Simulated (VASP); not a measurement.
These are vdW-DF2, VASP's PBE PAW potentials (set 64) (plane waves; VASP) values and carry that method's errors.

A VASP calculation is set up with these files.

POSCAR:
```
InSb
1
   -0.0000000000     3.4235008246     3.4235008246
    3.4235008246     0.0000000000     3.4235008246
    3.4235008246     3.4235008246     0.0000000000
In Sb
1 1
Direct
  0.0000000000   1.0000000000   1.0000000000
  0.2500000000   0.2500000000   0.2500000000
```

### KPOINTS
```
Automatic mesh
0
Gamma
8 8 8
0 0 0
```

INCAR:
```
# general
SYSTEM    =  InSb
PREC      =  Accurate
ENCUT     =  520
LREAL     =  .FALSE.
LASPH     =  .TRUE.

# electronic loop
EDIFF     =  1E-6
NELM      =  100
ALGO      =  Normal
LMAXMIX   =  4

# smearing
ISMEAR    =  1
SIGMA     =  0.1

# functional
GGA       =  ML
LUSE_VDW  =  .TRUE.
AGGAC     =  0.0
ZAB_VDW   =  -1.8867

# ions
IBRION    =  2
NSW       =  60
ISIF      =  3
EDIFFG    =  -0.01

# output
LWAVE     =  .FALSE.
LCHARG    =  .FALSE.
```

POTCAR, in this order: In_d Sb (PBE.64 set). Program: vasp_std.

What VASP printed:

File OUTCAR:
```
 ion  position               nearest neighbor table
   1  0.000  0.000  0.000-   2 2.96   2 2.96   2 2.96   2 2.96
   2  0.250  0.250  0.250-   1 2.96   1 2.96   1 2.96   1 2.96
  LATTYP: Found a face centered cubic cell.
 ALAT       =     6.8470016492
 Subroutine PRICEL returns:
 Original cell was already a primitive cell.
 Subroutine GETGRP returns: Found 24 space group operations
The static configuration has the point symmetry T_d .
The dynamic configuration has the point symmetry T_d .
 Subroutine INISYM returns: Found 24 space group operations
 Subroutine IBZKPT returns following result:
 Found     29 irreducible k-points:

 Following reciprocal coordinates:
            Coordinates               Weight
  0.000000  0.000000  0.000000      1.000000
  0.125000  0.000000  0.000000      8.000000
  0.250000  0.000000  0.000000      8.000000
  0.375000  0.000000  0.000000      8.000000
  0.500000  0.000000  0.000000      4.000000
  0.125000  0.125000  0.000000      6.000000
  0.250000  0.125000  0.000000     24.000000
  0.375000  0.125000  0.000000     24.000000
  0.500000  0.125000  0.000000     24.000000
...
```

### OSZICAR
```
       N       E                     dE             d eps       ncg     rms          rms(c)
DAV:   1     0.117281899387E+03    0.11728E+03   -0.78160E+03   754   0.132E+03
DAV:   2     0.633684902329E+01   -0.11095E+03   -0.10869E+03   804   0.304E+02
DAV:   3    -0.118707953197E+01   -0.75239E+01   -0.74820E+01   989   0.869E+01
DAV:   4    -0.139256395813E+01   -0.20548E+00   -0.20541E+00   899   0.172E+01
DAV:   5    -0.140223626513E+01   -0.96723E-02   -0.96721E-02  1119   0.294E+00    0.341E+00
DAV:   6    -0.128747263369E+01    0.11476E+00   -0.23331E-01   961   0.643E+00    0.191E+00
DAV:   7    -0.127262251290E+01    0.14850E-01   -0.76194E-02   859   0.230E+00    0.570E-01
DAV:   8    -0.127138058973E+01    0.12419E-02   -0.77654E-03   977   0.946E-01    0.267E-01
DAV:   9    -0.127145643357E+01   -0.75844E-04   -0.13627E-03   884   0.379E-01    0.737E-02
DAV:  10    -0.127145869560E+01   -0.22620E-05   -0.47483E-05  1009   0.557E-02    0.374E-02
DAV:  11    -0.127146237018E+01   -0.36746E-05   -0.24557E-05   859   0.671E-02    0.219E-02
DAV:  12    -0.127146362449E+01   -0.12543E-05   -0.16935E-06   783   0.978E-03    0.703E-03
DAV:  13    -0.127146344446E+01    0.18002E-06   -0.37251E-07   412   0.668E-03
   1 F= -.12714634E+01 E0= -.12715654E+01  d E =-.127146E+01
       N       E                     dE             d eps       ncg     rms          rms(c)
DAV:   1    -0.127289829555E+01   -0.14347E-02   -0.35772E-02   944   0.357E+00    0.223E-01
DAV:   2    -0.127170427734E+01    0.11940E-02   -0.27271E-03   899   0.110E+00    0.807E-02
DAV:   3    -0.127151964341E+01    0.18463E-03   -0.61938E-04   984   0.465E-01    0.412E-02
DAV:   4    -0.127151882381E+01    0.81959E-06   -0.16602E-05   769   0.416E-02    0.277E-02
DAV:   5    -0.127151995775E+01   -0.11339E-05   -0.31541E-06   819   0.161E-02    0.106E-02
DAV:   6    -0.127152228684E+01   -0.23291E-05   -0.66535E-07   392   0.958E-03    0.113E-03
DAV:   7    -0.127152210956E+01    0.17728E-06   -0.11457E-07   377   0.414E-03
   2 F= -.12715221E+01 E0= -.12716202E+01  d E =-.586651E-04
```

**OUTCAR**
```
------------------------ aborting loop because EDIFF is reached ----------------------------------------
  FORCE on cell =-STRESS in cart. coord.  units (eV):
  Direction    XX          YY          ZZ          XY          YZ          ZX
  --------------------------------------------------------------------------------------
  Total        0.0012932      0.0012932      0.0012932      0.0000000      0.0000000     -0.0000000
  in kB        0.0258935      0.0258935      0.0258935      0.0000000      0.0000000     -0.0000000
  external PRESSURE =       0.0258935 kB  Pullay stress =       0.0000000 kB
  volume of cell :       80.02
      direct lattice vectors                 reciprocal lattice vectors
     0.000000000  3.420203409  3.420203409    -0.146190136  0.146190136  0.146190136
     3.420203409  0.000000000  3.420203409     0.146190136 -0.146190136  0.146190136
     3.420203409  3.420203409  0.000000000     0.146190136  0.146190136 -0.146190136
  FREE ENERGIE OF THE ION-ELECTRON SYSTEM (eV)
  ---------------------------------------------------
  free  energy   TOTEN  =        -1.2715221096 eV

  energy  without entropy=       -1.2718164743  energy(sigma->0) =       -1.27162023

 reached required accuracy - stopping structural energy minimisation
```
(Selected blocks of OUTCAR.)

### CONTCAR
```
InSb
   1.00000000000000
     0.0000000000000000    3.4202034091029647    3.4202034091029647
     3.4202034091029647    0.0000000000000000    3.4202034091029647
     3.4202034091029647    3.4202034091029647    0.0000000000000000
  In              Sb
     1     1
Direct
     0.0000000000000000    0.0000000000000000    1.0000000000000000
     0.2500000000000000    0.2500000000000000    0.2500000000000000
```

OUTCAR:
```
 val. band max:        3.5876041037   @ k =   0.0000   0.0000   0.0000

 cond. band min:       3.7178937913   @ k =   0.5000   0.0000   0.0000


 Fermi energy:         3.6011582559

 k-point     1 :       0.0000    0.0000    0.0000
  band No.  band energies     occupation
      1     -10.8651      2.00000
      2     -10.8651      2.00000
      3     -10.8651      2.00000
      4     -10.8137      2.00000
      5     -10.8137      2.00000
      6      -6.2962      2.00000
      7       2.2426      2.00000
      8       3.5876      1.22711
      9       3.5876      1.22711
     10       3.5876      1.22709
     11       6.4918      0.00000
     12       6.4918      0.00000
     13       6.4918      0.00000

 k-point     2 :       0.1250    0.0000    0.0000
  band No.  band energies     occupation
      1     -10.8684      2.00000
      2     -10.8634      2.00000
      3     -10.8634      2.00000
      4     -10.8138      2.00000
      5     -10.8138      2.00000
      6      -6.1880      2.00000
      7       1.3614      2.00000
      8       3.4326      2.03835
      9       3.4326      2.03835
     10       3.9808     -0.00000
     11       6.6888      0.00000
     12       6.7182      0.00000
     13       6.7182      0.00000

 k-point     3 :       0.2500    0.0000    0.0000
  band No.  band energies     occupation
      1     -10.8764      2.00000
      2     -10.8597      2.00000
      3     -10.8597      2.00000
      4     -10.8137      2.00000
      5     -10.8137      2.00000
      6      -5.8903      2.00000
      7       0.0491      2.00000
      8       3.1312      2.00000
      9       3.1312      2.00000
     10       3.9902     -0.00000
     11       7.1070      0.00000
     12       7.1070      0.00000
     13       7.6916      0.00000

 k-point     4 :       0.3750    0.0000    0.0000
  band No.  band energies     occupation
      1     -10.8844      2.00000
      2     -10.8563      2.00000
      3     -10.8563      2.00000
...
```

Unless said otherwise, spin-orbit coupling is left out, though it shifts the bands of the heavy elements here.

The compound is InSb in the zinc blende structure. This run relaxes it. Symmetry was kept, so distortions that lower it aren't found. The start is the result of an earlier pass. The printed band edges are no sign of a gap: bands 8 to 10 meet at Γ, where only part of them is filled, so the gap is zero at this level. The single state below them at Γ is the s-like conduction state, which has wrongly dropped under the valence band top. Real InSb is a semiconductor with a small gap.
